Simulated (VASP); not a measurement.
# LaPb3 (Pm-3m) in VASP: single point with r2SCAN

Aim: the single point of LaPb3 with r2SCAN.

Program: VASP 6.6.1. These are calculated values, not measurements. Logs are shortened: lines on timing, memory, paths and dates and some standing lists are left out, and cuts for length are marked.

**1. The cell of the first run**

Symmetry: Pm-3m, No. 221, cubic system. Conventional cell: a = 4.905 Å, b = 4.905 Å, c = 4.905 Å, α = 90.00°, β = 90.00°, γ = 90.00°. Within 4.6 Å of La (site symmetry m-3m) lie 12 Pb at 3.47 Å. Pb (site symmetry 4/mmm) has 4 La at 3.47 Å and 8 Pb at 3.47 Å within 4.6 Å.

**2. Single point, r2SCAN**

Contents of POSCAR:

```
LaPb3
1.0
    4.9051840000      0.0000000000      0.0000000000
    0.0000000000      4.9051840000      0.0000000000
    0.0000000000      0.0000000000      4.9051840000
La Pb
1 3
Direct
    0.0000000000      0.0000000000      0.0000000000
    0.0000000000      0.5000000000      0.5000000000
    0.5000000000      0.0000000000      0.5000000000
    0.5000000000      0.5000000000      0.0000000000
```

Contents of INCAR.step1:

```
SYSTEM = LaPb3
PREC = Accurate ; ENCUT = 550
ISMEAR = -1 ; SIGMA = 0.0411
LREAL = .False. ; LASPH = .True.
NELM = 200 ; NBANDS = 34
GGA = PE ; ALGO = Normal
EDIFF = 1E-5 ; LWAVE = .True.
LCHARG = .False. ; GGA_COMPAT = .False.
LMAXMIX = 6
```

Contents of INCAR.step2:

```
SYSTEM = LaPb3
PREC = Accurate ; ENCUT = 550
EDIFF = 1E-6 ; ISMEAR = -1
SIGMA = 0.0411 ; LREAL = .False.
LASPH = .True. ; NELM = 200
ALGO = Normal ; ISIF = 2
LWAVE = .False. ; LCHARG = .True.
METAGGA = R2SCAN ; LMIXTAU = .True.
LELF = .True. ; LVHAR = .True.
NBANDS = 34 ; ISTART = 1
GGA_COMPAT = .False. ; LMAXMIX = 6
```

Contents of KPOINTS:

```
regular mesh
0
Gamma
  7 7 7
  0 0 0
```

Potentials or basis: VASP PAW PBE potentials, release 64 (La, Pb_d).

Run with:

```sh
$ cat potpaw_PBE.64/La/POTCAR potpaw_PBE.64/Pb_d/POTCAR > POTCAR
$ cp INCAR.step1 INCAR
$ mpirun -np 1 vasp_std > vasp.out
$ cp INCAR.step2 INCAR
$ mpirun -np 1 vasp_std > vasp.out
```

OUTCAR:

```text
SYSTEM = LaPb3
   PREC = Accurate
   ENCUT = 550
   EDIFF = 1E-6
   ISMEAR = -1
   LREAL = .False.
   LASPH = .True.
   NELM = 200
   ISIF = 2
   METAGGA = R2SCAN
   ISTART = 1

 ion  position               nearest neighbor table
   1  0.000  0.000  0.000-   2 3.47   3 3.47   4 3.47   2 3.47   3 3.47   2 3.47   4 3.47   2 3.47
                             3 3.47   4 3.47   3 3.47   4 3.47
   2  0.000  0.500  0.500-   1 3.47   3 3.47   4 3.47   1 3.47   4 3.47   1 3.47   3 3.47   1 3.47
                             3 3.47   4 3.47   4 3.47   3 3.47
   3  0.500  0.000  0.500-   1 3.47   2 3.47   4 3.47   1 3.47   4 3.47   2 3.47   4 3.47   4 3.47
                             1 3.47   2 3.47   1 3.47   2 3.47
   4  0.500  0.500  0.000-   1 3.47   2 3.47   3 3.47   2 3.47   3 3.47   1 3.47   3 3.47   3 3.47
                             1 3.47   2 3.47   2 3.47   1 3.47

  LATTYP: Found a simple cubic cell.
 ALAT       =     4.9051840000

  Lattice vectors:

 A1 = (   4.9051840000,   0.0000000000,   0.0000000000)
 A2 = (   0.0000000000,   4.9051840000,   0.0000000000)
 A3 = (   0.0000000000,   0.0000000000,   4.9051840000)

Analysis of symmetry for initial positions (statically):
=====================================================================
 Subroutine PRICEL returns:
 Original cell was already a primitive cell.

 Routine SETGRP: Setting up the symmetry group for a
 simple cubic supercell.

 Subroutine GETGRP returns: Found 48 space group operations
 (whereof 48 operations were pure point group operations)
 out of a pool of 48 trial point group operations.

The static configuration has the point symmetry O_h .

Analysis of symmetry for dynamics (positions and initial velocities):
=====================================================================
 Subroutine PRICEL returns:
 Original cell was already a primitive cell.

 Routine SETGRP: Setting up the symmetry group for a
 simple cubic supercell.

 Subroutine GETGRP returns: Found 48 space group operations
 (whereof 48 operations were pure point group operations)
 out of a pool of 48 trial point group operations.

The dynamic configuration has the point symmetry O_h .

 Subroutine INISYM returns: Found 48 space group operations
 (whereof 48 operations are pure point group operations),
 and found     1 'primitive' translations

----------------------------------------------------------------------------------------

                                     Primitive cell

  volume of cell :     118.0228

  direct lattice vectors                    reciprocal lattice vectors
     4.905184000  0.000000000  0.000000000     0.203865951  0.000000000  0.000000000
     0.000000000  4.905184000  0.000000000     0.000000000  0.203865951  0.000000000
     0.000000000  0.000000000  4.905184000     0.000000000  0.000000000  0.203865951

  length of vectors
     4.905184000  4.905184000  4.905184000     0.203865951  0.203865951  0.203865951

  position of ions in fractional coordinates (direct lattice)
     0.000000000  0.000000000  0.000000000
     0.000000000  0.500000000  0.500000000
     0.500000000  0.000000000  0.500000000
     0.500000000  0.500000000  0.000000000

  ion indices of the primitive-cell ions
   primitive index   ion index
                 1           1
                 2           2
                 3           3
                 4           4

----------------------------------------------------------------------------------------

 KPOINTS: regular mesh

Automatic generation of k-mesh.
 Grid dimensions read from file:
 generate k-points for:    7    7    7

 Generating k-lattice:

  Cartesian coordinates                     Fractional coordinates (reciprocal lattice)
     0.029123707  0.000000000  0.000000000     0.142857143  0.000000000  0.000000000
     0.000000000  0.029123707  0.000000000     0.000000000  0.142857143  0.000000000
     0.000000000  0.000000000  0.029123707     0.000000000  0.000000000  0.142857143

  Length of vectors
     0.029123707  0.029123707  0.029123707

  Shift w.r.t. Gamma in fractional coordinates (k-lattice)
     0.000000000  0.000000000  0.000000000

 Subroutine IBZKPT returns following result:
 ===========================================

 Found     20 irreducible k-points:

 Following reciprocal coordinates:
            Coordinates               Weight
  0.000000  0.000000  0.000000      1.000000
  0.142857  0.000000  0.000000      6.000000
  0.285714  0.000000  0.000000      6.000000
  0.428571  0.000000  0.000000      6.000000
  0.142857  0.142857  0.000000     12.000000
  0.285714  0.142857  0.000000     24.000000
[... 12 lines left out ...]
  0.428571  0.428571  0.285714     24.000000
  0.428571  0.428571  0.428571      8.000000
   k-points           NKPTS =     20   k-points in BZ     NKDIM =     20   number of bands    NBANDS=     34
   number of dos      NEDOS =    301   number of ions     NIONS =      4
   total plane-waves  NPLWV =  64000
   dimension x,y,z NGX =    40 NGY =   40 NGZ =   40
   dimension x,y,z NGXF=    80 NGYF=   80 NGZF=   80
   ions per type =               1   3
   NGX,Y,Z   is equivalent  to a cutoff of  13.56, 13.56, 13.56 a.u.
   NGXF,Y,Z  is equivalent  to a cutoff of  27.11, 27.11, 27.11 a.u.
 SYSTEM =  LaPb3
   PREC   = accura    normal or accurate (medium, high low for compatibility)
   ISTART =      1    job   : 0-new  1-cont  2-samecut
   ICHARG =      0    charge: 1-file 2-atom 10-const
   ISPIN  =      1    spin polarized calculation?
   LNONCOLLINEAR =      F non collinear calculations
   LSORBIT =      F    spin-orbit coupling
   LASPH  =      T    aspherical Exc in radial PAW
   ENCUT  =  550.0 eV  40.42 Ry    6.36 a.u.   9.38  9.38  9.38*2*pi/ulx,y,z
   NELM   =    200;   NELMIN=  2; NELMDL=  0     # of ELM steps
   EDIFF  = 0.1E-05   stopping-criterion for ELM
   LREAL  =      F    real-space projection
   EDIFFG = 0.1E-04   stopping-criterion for IOM
   NSW    =      0    number of steps for IOM
   IBRION =     -1    ionic relax: 0-MD 1-quasi-New 2-CG
   NFREE  =      0    steps in history (QN), initial steepest desc. (CG)
   ISIF   =      2    stress and relaxation
   ISYM   =      2    0-nonsym 1-usesym 2-fastsym
   POTIM  = 0.5000    time-step for ionic-motion
   TEBEG  =    0.0;   TEEND  =   0.0 temperature during run
   PSTRESS=    0.0 pullay stress
   NELECT =      53.0000    total number of electrons
   NUPDOWN=      -1.0000    fix difference up-down
   EMIN   =  10.00;   EMAX   =-10.00  energy-range for DOS
   EFERMI =   0.00;   METHOD = LEGACY
   ISMEAR =    -1;   SIGMA  =   0.04  broadening in eV -4-tet -1-fermi 0-gaus
   EFERMI_NEDOS =   21; number of points for ismear=-14 and -15
   IALGO  =     38    algorithm
   IMIX   =      4    mixing-type and parameters
     AMIX     =   0.40;   BMIX     =  1.00
     AMIX_MAG =   1.60;   BMIX_MAG =  1.00
  volume/ion in A,a.u.               =      29.51       199.11
  Fermi-wavevector in a.u.,A,eV,Ry     =   1.253655  2.369065 21.383619  1.571652
  Thomas-Fermi vector in A             =   2.387498
   LORBIT       =      0    0 simple, 1 ext, 2 COOP (PROOUT), +10 PAW based schemes
   METAGGA = R2SCAN    functional components
   LHFCALC =     F    Hartree Fock is set to
   AEXX    =    0.0000 exact exchange contribution
   IVDW    =     0    specifies the selected vdW correction
   LEPSILON=     F    determine dielectric tensor
   LRPA    =     F    only Hartree local field effects (RPA)
 non-spin polarized calculation
  energy-cutoff  :      550.00
  volume of cell :      118.02
 maximum number of plane-waves:      3479
 NGX is ok and might be reduce to    40
   NGX = 19   NGY = 19   NGZ = 19

 number of electron      52.9999983 magnetization

 Free energy of the ion-electron system (eV)
  ---------------------------------------------------
  ext. energy  EPLUGINS =         0.00000000
  ---------------------------------------------------
  free energy    TOTEN  =      -200.80864261 eV

  energy without entropy =     -200.79832004  energy(sigma->0) =     -200.80348132

 E-fermi :   8.3742     XC(G=0): -11.1477

 val. band max:        8.3684628256   @ k =   0.2857   0.2857   0.1429
 cond. band min:       8.3867900903   @ k =   0.4286   0.0000   0.0000
 fundamental gap:      0.0183272647
 Fermi energy:         8.3741529981

 k-point     1 :       0.0000    0.0000    0.0000
  band No.  band energies     occupation
      1     -25.9675      2.00000
      2      -9.3559      2.00000
      3      -9.3559      2.00000
      4      -9.3559      2.00000
      5      -9.3351      2.00000
      6      -9.2966      2.00000
[... 26 lines left out ...]
     33      10.1835      0.00000
     34      10.3779      0.00000

 k-point     2 :       0.1429    0.0000    0.0000
  band No.  band energies     occupation
      1     -25.9669      2.00000
      2      -9.4419      2.00000
      3      -9.4256      2.00000
      4      -9.4256      2.00000
      5      -9.3519      2.00000
      6      -9.2839      2.00000
[... 26 lines left out ...]
     33      10.3748      0.00000
     34      10.4213      0.00000

 k-point     3 :       0.2857    0.0000    0.0000
  band No.  band energies     occupation
      1     -25.9653      2.00000
      2      -9.5764      2.00000
      3      -9.5307      2.00000
      4      -9.5307      2.00000
      5      -9.3423      2.00000
      6      -9.2295      2.00000
[... 26 lines left out ...]
     33      10.4251      0.00000
     34      10.5167      0.00000
[... 556 lines left out ...]
 k-point    19 :       0.4286    0.4286    0.2857
  band No.  band energies     occupation
      1     -25.9605      2.00000
      2      -9.6050      2.00000
      3      -9.4625      2.00000
      4      -9.4532      2.00000
      5      -9.2510      2.00000
      6      -9.2239      2.00000
[... 26 lines left out ...]
     33      10.4695      0.00000
     34      10.8730      0.00000

 k-point    20 :       0.4286    0.4286    0.4286
  band No.  band energies     occupation
      1     -25.9599      2.00000
      2      -9.4854      2.00000
      3      -9.3935      2.00000
      4      -9.3935      2.00000
      5      -9.2560      2.00000
      6      -9.2400      2.00000
[... 26 lines left out ...]
     33      10.4928      0.00000
     34      11.2465      0.00000

------------------------ aborting loop because EDIFF is reached ----------------------------------------

  FORCE on cell =-STRESS in cart. coord.  units (eV):
  Direction    XX          YY          ZZ          XY          YZ          ZX
  --------------------------------------------------------------------------------------
  -------------------------------------------------------------------------------------
  Total        1.0334572      1.0334572      1.0334572     -0.0000000     -0.0000000     -0.0000000
  in kB       14.0293383     14.0293383     14.0293383     -0.0000000     -0.0000000     -0.0000000
  external PRESSURE =      14.0293383 kB  Pullay stress =       0.0000000 kB

 VOLUME and BASIS-vectors are now :
 -----------------------------------------------------------------------------
  energy-cutoff  :      550.00
  volume of cell :      118.02
      direct lattice vectors                 reciprocal lattice vectors
     4.905184000  0.000000000  0.000000000     0.203865951  0.000000000  0.000000000
     0.000000000  4.905184000  0.000000000     0.000000000  0.203865951  0.000000000
     0.000000000  0.000000000  4.905184000     0.000000000  0.000000000  0.203865951

 POSITION                                       TOTAL-FORCE (eV/Angst)
 -----------------------------------------------------------------------------------
      0.00000      0.00000      0.00000         0.000000      0.000000      0.000000
      0.00000      2.45259      2.45259         0.000000      0.000000      0.000000
      2.45259      0.00000      2.45259         0.000000      0.000000      0.000000
      2.45259      2.45259      0.00000         0.000000      0.000000      0.000000
 -----------------------------------------------------------------------------------
    total drift:                                0.000000     -0.000000     -0.000000

  FREE ENERGIE OF THE ION-ELECTRON SYSTEM (eV)
  ---------------------------------------------------
  free  energy   TOTEN  =      -200.8086426088 eV

  energy  without entropy=     -200.7983200381  energy(sigma->0) =     -200.80348132
```

It took 8.5 min on 1 thread of Intel Xeon 8481C, shared host; peak memory 0.31 GiB.

What came out:

```
Free energy            : -200.8086 eV
Pressure               : 1.4 GPa
Band gap on the k mesh : zero (an odd number of electrons rules out a gap without spin polarisation)
```

Caveat: the PAW data sets were made with another functional, which shifts forces and pressure a little; spin-orbit coupling is left out, which moves the levels of the heavy elements.
